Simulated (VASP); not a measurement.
OSZICAR of a VASP run on Gd (hcp):

File OSZICAR:
```
       N       E                     dE             d eps       ncg     rms          rms(c)
DAV:   1     0.342614846853E+02    0.34261E+02   -0.78838E+03  6368   0.101E+03
DAV:   2    -0.762713453491E+01   -0.41889E+02   -0.40877E+02  7269   0.209E+02
DAV:   3    -0.910316442762E+01   -0.14760E+01   -0.13874E+01  8474   0.250E+01
DAV:   4    -0.913017939521E+01   -0.27015E-01   -0.26861E-01  7731   0.350E+00
DAV:   5    -0.913091789441E+01   -0.73850E-03   -0.73837E-03  9337   0.432E-01    0.227E+01
DAV:   6    -0.913374674157E+01   -0.28288E-02   -0.20277E-02  6869   0.115E+00    0.136E+01
DAV:   7    -0.914303695984E+01   -0.92902E-02   -0.36139E-02  6874   0.153E+00    0.208E-01
DAV:   8    -0.914270073125E+01    0.33623E-03   -0.20687E-03  7154   0.341E-01    0.548E-02
DAV:   9    -0.914270656935E+01   -0.58381E-05   -0.20342E-04  8035   0.105E-01    0.305E-02
DAV:  10    -0.914270179674E+01    0.47726E-05   -0.28275E-05  7257   0.377E-02    0.367E-02
DAV:  11    -0.914270300137E+01   -0.12046E-05   -0.42047E-06  6969   0.146E-02    0.926E-04
DAV:  12    -0.914270318506E+01   -0.18369E-06   -0.24710E-07  3832   0.393E-03
   1 F= -.91427032E+01 E0= -.91430112E+01  d E =0.924000E-03
```

Q: Which electronic solver shows in the log?

A: It is blocked Davidson (ALGO = Normal, or the opening steps of other solvers). The INCAR had ALGO = Normal.

Q: Can the final energy be trusted as converged?

A: The calculation finished and met its thresholds. It stopped with EDIFF = 1E-6, NELM = 100 (PBE GGA, plane waves, VASP's PBE PAW potentials (set 64)). The 4f electrons are frozen in the core of the lanthanide potential, so the 4f levels and their magnetism are missing. The run was also not spin-polarised, though Gd is a ferromagnetic metal at low temperature, so the energy is that of a non-magnetic model state.

The compound is Gd in the hcp structure. The cell was not relaxed at this level, atoms are displaced from their ideal sites.
